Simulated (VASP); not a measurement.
# HfZrS4 in VASP: single point with PBE

Aim: the single point of HfZrS4 with PBE.

Program: VASP 6.6.1. These are calculated values, not measurements. Logs are shortened: lines on timing, memory, paths and dates and some standing lists are left out, and cuts for length are marked.

## 1. The cell of the first run

The cell holds a slab with vacuum, 6 atoms: a = 3.631 Å, b = 3.631 Å, c = 40.600 Å, α = 90.00°, β = 90.00°, γ = 120.00°.

## 2. Single point, PBE

INCAR reads:

```
SYSTEM = HfZrS4
  PREC = Accurate
  ENCUT = 520
  EDIFF = 1E-6
  ISMEAR = 0
  SIGMA = 0.01
  LREAL = .False.
  LASPH = .True.
  NELM = 60
  ALGO = Normal
  ISIF = 2
  LWAVE = .False.
  LCHARG = .False.
  LDIPOL = .True.
  IDIPOL = 3
  DIPOL = 0.5 0.5 0.500
  GGA = PE
  NBANDS = 32
  LUSENCCL = .False.
```

KPOINTS reads:

```
Automatic mesh
0
Gamma
  6 6 1
  0 0 0
```

POSCAR reads:

```
HfZrS4
1.0
    3.6308369508      0.0000000000      0.0000000000
   -1.8154184754      3.1443970364      0.0000000000
    0.0000000000      0.0000000000     40.6000000000
Zr S Hf
1 4 1
Direct
    0.0000000000      0.0000000000      0.4292219708
    0.3333333333      0.6666666667      0.4652407304
    0.6666666667      0.3333333333      0.3931304737
    0.3333333333      0.6666666667      0.6068695263
    0.6666666667      0.3333333333      0.5355616858
    0.0000000000      0.0000000000      0.5711820409
```

Potentials or basis: VASP PAW PBE potentials, release 64 (Zr_sv, S, Hf_pv).

The run is started by

```bash
$ cat potpaw_PBE.64/Zr_sv/POTCAR potpaw_PBE.64/S/POTCAR potpaw_PBE.64/Hf_pv/POTCAR > POTCAR
$ mpirun -np 1 vasp_std > vasp.out
```

OUTCAR:

```text
SYSTEM = HfZrS4
   PREC = Accurate
   ENCUT = 520
   EDIFF = 1E-6
   ISMEAR = 0
   LREAL = .False.
   LASPH = .True.
   NELM = 60
   ISIF = 2
   GGA = PE

 ion  position               nearest neighbor table
   1  0.000  0.000  0.429-   2 2.56   2 2.56   2 2.56   3 2.56   3 2.56   3 2.56
   2  0.333  0.667  0.465-   1 2.56   1 2.56   1 2.56
   3  0.667  0.333  0.393-   1 2.56   1 2.56   1 2.56
   4  0.333  0.667  0.607-   6 2.55   6 2.55   6 2.55
   5  0.667  0.333  0.536-   6 2.55   6 2.55   6 2.55
   6  0.000  0.000  0.571-   5 2.55   5 2.55   5 2.55   4 2.55   4 2.55   4 2.55

  LATTYP: Found a hexagonal cell.
 ALAT       =     3.6308369508
 C/A-ratio  =    11.1819948266

  Lattice vectors:

 A1 = (   3.6308369508,   0.0000000000,   0.0000000000)
 A2 = (  -1.8154184754,   3.1443970364,   0.0000000000)
 A3 = (   0.0000000000,   0.0000000000,  40.6000000000)

Analysis of symmetry for initial positions (statically):
=====================================================================
 Subroutine PRICEL returns:
 Original cell was already a primitive cell.

 Routine SETGRP: Setting up the symmetry group for a
 hexagonal supercell.

 Subroutine GETGRP returns: Found  6 space group operations
 (whereof  6 operations were pure point group operations)
 out of a pool of 24 trial point group operations.

The static configuration has the point symmetry C_3v.

Analysis of symmetry for dynamics (positions and initial velocities):
=====================================================================
 Subroutine PRICEL returns:
 Original cell was already a primitive cell.

 Routine SETGRP: Setting up the symmetry group for a
 hexagonal supercell.

 Subroutine GETGRP returns: Found  6 space group operations
 (whereof  6 operations were pure point group operations)
 out of a pool of 24 trial point group operations.

The dynamic configuration has the point symmetry C_3v.

 Subroutine INISYM returns: Found  6 space group operations
 (whereof  6 operations are pure point group operations),
 and found     1 'primitive' translations

----------------------------------------------------------------------------------------

                                     Primitive cell

  volume of cell :     463.5218

  direct lattice vectors                    reciprocal lattice vectors
     3.630836951  0.000000000  0.000000000     0.275418592  0.159012998 -0.000000000
[... 86 lines left out ...]
   PSTRESS=    0.0 pullay stress
   NELECT =      46.0000    total number of electrons
   NUPDOWN=      -1.0000    fix difference up-down
   EMIN   =  10.00;   EMAX   =-10.00  energy-range for DOS
   EFERMI =   0.00;   METHOD = LEGACY
   ISMEAR =     0;   SIGMA  =   0.01  broadening in eV -4-tet -1-fermi 0-gaus
   EFERMI_NEDOS =   21; number of points for ismear=-14 and -15
   IALGO  =     38    algorithm
   IMIX   =      4    mixing-type and parameters
     AMIX     =   0.40;   BMIX     =  1.00
     AMIX_MAG =   1.60;   BMIX_MAG =  1.00
  volume/ion in A,a.u.               =      77.25       521.33
  Fermi-wavevector in a.u.,A,eV,Ry     =   0.757944  1.432307  7.816272  0.574480
  Thomas-Fermi vector in A             =   1.856404
   LORBIT       =      0    0 simple, 1 ext, 2 COOP (PROOUT), +10 PAW based schemes
   GGA     = PE    functional components
   LHFCALC =     F    Hartree Fock is set to
   AEXX    =    0.0000 exact exchange contribution
   IVDW    =     0    specifies the selected vdW correction
   LEPSILON=     F    determine dielectric tensor
   LRPA    =     F    only Hartree local field effects (RPA)
 non-spin polarized calculation
 Gauss-broadening in eV      SIGMA  =   0.01
  energy-cutoff  :      520.00
  volume of cell :      463.52
 maximum number of plane-waves:     12535
 NGX is ok and might be reduce to    28
   NGX = 13   NGY = 13   NGZ =151

 dipolmoment           0.000000      0.000000      0.000615 electrons x Angstroem

 number of electron      46.0000003 magnetization

 dipolmoment           0.000000      0.000000     -0.002372 electrons x Angstroem

 Free energy of the ion-electron system (eV)
  ---------------------------------------------------
  ext. energy  EPLUGINS =         0.00000000
  ---------------------------------------------------
  free energy    TOTEN  =       -44.27187859 eV

  energy without entropy =      -44.27187859  energy(sigma->0) =      -44.27187859

 E-fermi :  -3.3138     XC(G=0):  -3.0440

 val. band max:       -3.3623105618   @ k =   0.0000   0.0000   0.0000
 cond. band min:      -2.3334234819   @ k =   0.5000   0.0000   0.0000
 fundamental gap:      1.0288870800
 Fermi energy:        -3.3137554846

 k-point     1 :       0.0000    0.0000    0.0000
  band No.  band energies     occupation
      1     -52.2153      2.00000
      2     -34.0769      2.00000
      3     -33.9618      2.00000
      4     -33.9618      2.00000
      5     -30.2916      2.00000
      6     -30.1229      2.00000
[... 234 lines left out ...]
     31       2.0734      0.00000
     32       2.5909      0.00000

------------------------ aborting loop because EDIFF is reached ----------------------------------------

 vacuum level on the upper side and lower side of the slab       (xc-potential included)        -0.117        -0.078

  FORCE on cell =-STRESS in cart. coord.  units (eV):
  Direction    XX          YY          ZZ          XY          YZ          ZX
  --------------------------------------------------------------------------------------
  -------------------------------------------------------------------------------------
  Total        1.5902967      1.5902967      1.0762107      0.0000000      0.0000000      0.0000000
  in kB        5.4969094      5.4969094      3.7199553      0.0000000      0.0000000      0.0000000
  external PRESSURE =       4.9045914 kB  Pullay stress =       0.0000000 kB

 VOLUME and BASIS-vectors are now :
 -----------------------------------------------------------------------------
  energy-cutoff  :      520.00
  volume of cell :      463.52
      direct lattice vectors                 reciprocal lattice vectors
     3.630836951  0.000000000  0.000000000     0.275418592  0.159012998 -0.000000000
    -1.815418475  3.144397036  0.000000000     0.000000000  0.318025996  0.000000000
     0.000000000  0.000000000 40.600000000     0.000000000 -0.000000000  0.024630542

 POSITION                                       TOTAL-FORCE (eV/Angst)
 -----------------------------------------------------------------------------------
      0.00000      0.00000     17.42641        -0.000000      0.000000     -0.081311
     -0.00000      2.09626     18.88877        -0.000000      0.000000     -0.014644
      1.81542      1.04813     15.96110         0.000000     -0.000000     -0.099665
     -0.00000      2.09626     24.63890        -0.000000     -0.000000      0.012997
      1.81542      1.04813     21.74380         0.000000      0.000000      0.104241
      0.00000      0.00000     23.18999        -0.000000      0.000000      0.078381
 -----------------------------------------------------------------------------------
    total drift:                               -0.000000     -0.000000     -0.000104

  FREE ENERGIE OF THE ION-ELECTRON SYSTEM (eV)
  ---------------------------------------------------
  free  energy   TOTEN  =       -44.2718785893 eV

  energy  without entropy=      -44.2718785893  energy(sigma->0) =      -44.27187859

 vacuum level on the upper side and lower side of the slab         2.914         2.958
```

OSZICAR:

```text
N       E                     dE             d eps       ncg     rms          rms(c)
DAV:   1     0.351980213545E+03    0.35198E+03   -0.19225E+04   552   0.109E+03
DAV:   2    -0.294117658390E+01   -0.35492E+03   -0.34668E+03   624   0.249E+02
DAV:   3    -0.462354580887E+02   -0.43294E+02   -0.42799E+02   680   0.795E+01
[... 16 lines left out ...]
DAV:  20    -0.442718594545E+02   -0.25464E-04   -0.53769E-07   424   0.170E-03    0.891E-04
DAV:  21    -0.442718690292E+02   -0.95747E-05   -0.22882E-07   400   0.104E-03    0.601E-04
DAV:  22    -0.442718740198E+02   -0.49907E-05   -0.93877E-08   368   0.761E-04    0.229E-04
DAV:  23    -0.442718776372E+02   -0.36173E-05   -0.11662E-07   384   0.612E-04    0.214E-04
DAV:  24    -0.442718785893E+02   -0.95207E-06   -0.24532E-08   392   0.344E-04
   1 F= -.44271879E+02 E0= -.44271879E+02  d E =-.180809E-13
```

stdout:

```text
Offloading initialized ...    1 GPUs detected
 POSCAR found type information on POSCAR ZrS Hf
 POSCAR found :  3 types and       6 ions
 scaLAPACK will be used selectively (only on CPU)
 LDA part: xc-table for (Slater+PW92), standard interpolation
 POSCAR, INCAR and KPOINTS ok, starting setup
 FFT: planning ... GRIDC
 FFT: planning ... GRID_SOFT
 FFT: planning ... GRID
 WAVECAR not read
 entering main loop
```

It took 48 s on 1 × NVIDIA H100 80GB with 1 thread of AMD EPYC 7R13 (Zen 3), shared host; peak memory 1.6 GiB.

What came out:

```yaml
Free_energy: -44.2719 eV
Largest_force: 0.104 eV/Å
Band_gap_on_the_k_mesh: 1.03 eV (least direct gap 1.67 eV)
```

Forces in eV/Å, atoms in the order of the input:
```
Zr   0.000  0.000 -0.081
S    0.000  0.000 -0.015
S    0.000  0.000 -0.100
S    0.000  0.000  0.013
S    0.000  0.000  0.104
Hf   0.000  0.000  0.078
```

Caveat: spin-orbit coupling is left out, which moves the levels of the heavy elements.
